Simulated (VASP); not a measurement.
P (relaxed from the layer:black-P structure): the band gap from VASP (plane waves, PAW) at several levels of theory. Gaps are without spin-orbit coupling. The two levels have different cells: PBEsol its own relaxed one (a = 4.40 Å, b = 3.30 Å), HSE06 a longer one (a = 4.62 Å, b = 3.31 Å). The gaps thus differ by geometry as well as by functional. A gap is the smallest over the k-mesh and a band path; hybrids may have named points in place of the path, and GW has the mesh alone.   The cell holds a wide vacuum, so values per volume refer to the whole cell.

```json
[
 {"level": "PBEsol (own relaxed cell, a = 4.40 Å)", "band gap (eV)": "0.71"},
 {"level": "HSE06 (longer cell, a = 4.62 Å)", "band gap (eV)": "1.65"}
]
```

The cell of the PBEsol run:

```yaml
crystal:
  lattice:
    - [4.39792, 0.00000, 0.00000]
    - [0.00000, 3.29683, 0.00000]
    - [0.00000, 0.00000, 18.13346]
  atoms:
    - { symbol: P, position: [0.58148, 0.00000, 0.55828] }
    - { symbol: P, position: [0.91852, 0.50000, 0.55828] }
    - { symbol: P, position: [0.41852, 0.00000, 0.44172] }
    - { symbol: P, position: [0.08148, 0.50000, 0.44172] }
```

Only levels that ran to the end are used. Left out are those held back, those with too coarse a band path, GW runs whose mesh misses a band edge, hybrids' fits of cells that aren't cubic and levels without matching references; a question may draw on a part of the rest.

The cell is a sheet or thin cut with vacuum, built from a generated structure.
